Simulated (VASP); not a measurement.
Computed with PBE GGA, VASP's PBE PAW potentials (set 64) (plane waves; VASP).

The input files of a VASP run:

KPOINTS:
```
Automatic mesh
0
Gamma
8 8 12
0 0 0
```

File POSCAR:
```
SiO2
1
    4.2928580000     0.0000000000     0.0000000000
    0.0000000000     4.2928580000     0.0000000000
    0.0000000000     0.0000000000     2.7314680000
Si O
2 4
Direct
  0.5000000000   0.5000000000   0.5000000000
  0.0000000000   0.0000000000   0.0000000000
  0.6931600000   0.6931600000   0.0000000000
  0.3068400000   0.3068400000   0.0000000000
  0.8068400000   0.1931600000   0.5000000000
  0.1931600000   0.8068400000   0.5000000000
```

**INCAR**
```
ALGO  =  Normal
EDIFF  =  1E-6
ENCUT  =  400
GGA  =  PE
ISIF  =  2
ISMEAR  =  0
LASPH  =  .TRUE.
LCHARG  =  .FALSE.
LREAL  =  .FALSE.
LWAVE  =  .FALSE.
NELM  =  100
PREC  =  Accurate
SIGMA  =  0.01
SYSTEM  =  SiO2
```

POTCAR, in this order: Si O (PBE.64 set). Program: vasp_std.

What VASP printed:

### OSZICAR
```
       N       E                     dE             d eps       ncg     rms          rms(c)
DAV:   1     0.136986611142E+03    0.13699E+03   -0.15531E+04  4256   0.123E+03
DAV:   2    -0.446922058978E+02   -0.18168E+03   -0.17451E+03  5624   0.286E+02
DAV:   3    -0.506667024107E+02   -0.59745E+01   -0.59537E+01  5032   0.571E+01
DAV:   4    -0.507127798229E+02   -0.46077E-01   -0.46037E-01  4956   0.569E+00
DAV:   5    -0.507133321294E+02   -0.55231E-03   -0.55223E-03  4936   0.583E-01    0.160E+01
DAV:   6    -0.462855729492E+02    0.44278E+01   -0.17792E+01  4592   0.289E+01    0.708E+00
DAV:   7    -0.463031093390E+02   -0.17536E-01   -0.44398E-01  4992   0.478E+00    0.281E+00
DAV:   8    -0.463135233369E+02   -0.10414E-01   -0.17944E-02  4764   0.133E+00    0.107E+00
DAV:   9    -0.463195685558E+02   -0.60452E-02   -0.84830E-03  4868   0.956E-01    0.269E-01
DAV:  10    -0.463198197761E+02   -0.25122E-03   -0.11522E-03  4932   0.268E-01    0.577E-02
DAV:  11    -0.463197574552E+02    0.62321E-04   -0.26770E-04  4828   0.121E-01    0.847E-03
DAV:  12    -0.463197592969E+02   -0.18417E-05   -0.14399E-05  4924   0.272E-02    0.589E-03
DAV:  13    -0.463197588927E+02    0.40425E-06   -0.30730E-06  3700   0.131E-02
   1 F= -.46319759E+02 E0= -.46319759E+02  d E =-.186547E-68
```

### OUTCAR
```
------------------------ aborting loop because EDIFF is reached ----------------------------------------
  FORCE on cell =-STRESS in cart. coord.  units (eV):
  Direction    XX          YY          ZZ          XY          YZ          ZX
  --------------------------------------------------------------------------------------
  Total       -5.8115904     -5.8115904     -6.5095649      0.0000000      0.0000000      0.0000000
  in kB     -184.9764388   -184.9764388   -207.1921903      0.0000000      0.0000000      0.0000000
  external PRESSURE =    -192.3816893 kB  Pullay stress =       0.0000000 kB
  volume of cell :       50.34
      direct lattice vectors                 reciprocal lattice vectors
     4.292858000  0.000000000  0.000000000     0.232945045  0.000000000  0.000000000
     0.000000000  4.292858000  0.000000000     0.000000000  0.232945045  0.000000000
     0.000000000  0.000000000  2.731468000     0.000000000  0.000000000  0.366103502
 POSITION                                       TOTAL-FORCE (eV/Angst)
 -----------------------------------------------------------------------------------
      2.14643      2.14643      1.36573        -0.000000      0.000000      0.000000
      0.00000      0.00000      0.00000        -0.000000      0.000000      0.000000
      2.97564      2.97564      0.00000        -0.206261     -0.206261      0.000000
      1.31722      1.31722      0.00000         0.206261      0.206261     -0.000000
      3.46365      0.82921      1.36573         0.206261     -0.206261      0.000000
      0.82921      3.46365      1.36573        -0.206261      0.206261     -0.000000
 -----------------------------------------------------------------------------------
    total drift:                                0.000000      0.000000      0.000000
  FREE ENERGIE OF THE ION-ELECTRON SYSTEM (eV)
  ---------------------------------------------------
  free  energy   TOTEN  =       -46.3197588927 eV

  energy  without entropy=      -46.3197588927  energy(sigma->0) =      -46.31975889
```
(Selected blocks of OUTCAR.)

OUTCAR:
```
 val. band max:        7.1833553760   @ k =   0.0000   0.0000   0.0000

 cond. band min:      11.4833180838   @ k =   0.0000   0.0000   0.0000


 Fermi energy:         7.3043650998

 k-point     1 :       0.0000    0.0000    0.0000
  band No.  band energies     occupation
      1     -14.6095      2.00000
      2     -11.3578      2.00000
      3     -11.3578      2.00000
      4     -11.1979      2.00000
      5      -3.2020      2.00000
      6       1.1726      2.00000
      7       1.1726      2.00000
      8       1.5835      2.00000
      9       2.1157      2.00000
     10       2.4197      2.00000
     11       4.2629      2.00000
     12       4.2629      2.00000
     13       4.7099      2.00000
     14       6.3556      2.00000
     15       6.3556      2.00000
     16       7.1834      2.00000
     17      11.4833      0.00000
     18      13.5788      0.00000
     19      15.0959      0.00000
     20      15.0959      0.00000

 k-point     2 :       0.1250    0.0000    0.0000
  band No.  band energies     occupation
      1     -14.5357      2.00000
      2     -11.7706      2.00000
      3     -11.3211      2.00000
      4     -10.9400      2.00000
      5      -3.0862      2.00000
      6       0.7119      2.00000
      7       1.2139      2.00000
      8       1.8334      2.00000
      9       2.1741      2.00000
     10       2.7888      2.00000
     11       4.0983      2.00000
     12       4.2910      2.00000
     13       4.7650      2.00000
     14       6.0095      2.00000
     15       6.3286      2.00000
     16       7.0684      2.00000
     17      11.7689      0.00000
     18      13.6914      0.00000
     19      15.1304      0.00000
     20      15.1387      0.00000

 k-point     3 :       0.2500    0.0000    0.0000
  band No.  band energies     occupation
      1     -14.3156      2.00000
      2     -12.3434      2.00000
      3     -11.2197      2.00000
      4     -10.7943      2.00000
      5      -2.7589      2.00000
...
```

At this cut-off the stress carries a Pulay error, which pulls relaxed volumes low.

The structure is stishovite, the rutile-type high-pressure phase of SiO2, in a cell stretched beyond its equilibrium size and not relaxed. The large negative pressure is therefore in good part real tension, not Pulay error alone, and the gap is that of the stretched cell.
